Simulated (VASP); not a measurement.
OSZICAR of a VASP run on Al$_{36}$N$_{35}$:

OSZICAR:
```
       N       E                     dE             d eps       ncg     rms          rms(c)
DAV:   1    -0.519239407719E+03   -0.51924E+03   -0.19269E-05   918   0.116E-02    0.367E-03
RMM:   2    -0.519239407550E+03    0.16929E-06   -0.25417E-06   480   0.402E-03    0.250E-03
RMM:   3    -0.519239407466E+03    0.83573E-07   -0.12768E-06   563   0.221E-03    0.126E-03
RMM:   4    -0.519239407477E+03   -0.10981E-07   -0.26152E-07   444   0.102E-03
   1 F= -.51923941E+03 E0= -.51923941E+03  d E =-.271846E-13  mag=     1.0000
```

### Question
Which electronic solver shows in the log?

### Answer
It is blocked Davidson (ALGO = Normal, or the opening steps of other solvers) and then RMM-DIIS (ALGO = Fast or VeryFast). The INCAR had ALGO = Fast.

### Question
How was spin treated?

### Answer
Collinear spin (ISPIN = 2): the summary line carries one mag value, 1.00 μB in the cell.

### Question
Can the final energy be trusted as converged?

### Answer
The run converged. It stopped with EDIFF = 1E-6, NELM = 100 (PBE GGA, plane waves, VASP's PBE PAW potentials (set 64)).   The supercell is sampled at Γ alone, which is coarse: total energies, pressure and levels can be off, energies of defects by several tenths of an eV. The run has a spin-polarised start.

The cell is a supercell of wurtzite AlN with one neutral nitrogen vacancy. The total moment is imposed (NUPDOWN), so this need not be the lowest spin state.
